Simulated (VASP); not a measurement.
```
HgSe
1.0
    0.00000     3.10946     3.10946
    3.10946     0.00000     3.10946
    3.10946     3.10946     0.00000
Hg Se
1 1
Direct
  0.00000   0.00000   0.00000
  0.25000   0.25000   0.25000
```

Level of theory: rev-vdW-DF2, VASP's PBE PAW potentials (set 64) (plane waves; VASP 6.6.1). Settings: 520 eV cut-off, 11×11×11 Γ-centred mesh, tetrahedra with Blöchl corrections, potentials Hg Se.

Unless said otherwise, spin-orbit coupling is left out, though it shifts the bands of the heavy elements here.

### Question
Tabulate the total density of states (states/eV per cell) against energy (eV; zero at the valence-band maximum or, without a gap, the Fermi level).

### Answer

(E (eV), DOS (states/eV)): (-9.98, 0.00); (-9.74, 0.00); (-9.50, 0.00); (-9.26, 0.00); (-9.02, 0.00); (-8.90, 0.00); (-8.66, 0.00); (-8.42, 0.00); (-8.18, 0.00); (-7.94, 0.00); (-7.70, 0.00); (-7.46, 0.00); (-7.22, 0.00); (-6.98, 0.00); (-6.74, 5.47); (-6.62, 20.3); (-6.38, 5.74); (-6.14, 22.0); (-5.90, 3.87); (-5.66, 0.38); (-5.42, 0.00); (-5.18, 0.00); (-4.94, 1.28); (-4.70, 1.98); (-4.46, 1.04); (-4.34, 0.90); (-4.10, 0.67); (-3.86, 0.52); (-3.62, 0.42); (-3.38, 0.32); (-3.14, 0.27); (-2.90, 0.21); (-2.66, 0.17); (-2.42, 2.10); (-2.18, 1.55); (-2.06, 1.85); (-1.82, 2.22); (-1.58, 2.12); (-1.34, 2.09); (-1.10, 2.08); (-0.86, 1.83); (-0.62, 1.04); (-0.38, 0.65); (-0.14, 0.28); (0.10, 0.00); (0.22, 0.01); (0.46, 0.05); (0.70, 0.09); (0.94, 0.17); (1.18, 0.43); (1.42, 0.63); (1.66, 0.67); (1.90, 0.74); (2.14, 0.89); (2.38, 1.02); (2.50, 1.13); (2.74, 2.01); (2.98, 0.82); (3.22, 0.50); (3.46, 0.30)
Within 2 eV below the Fermi level the largest weight inside VASP's projection spheres is Se p, then Hg d.

The compound is HgSe in the zinc blende structure. It was relaxed first, which changed the volume by +7 %.
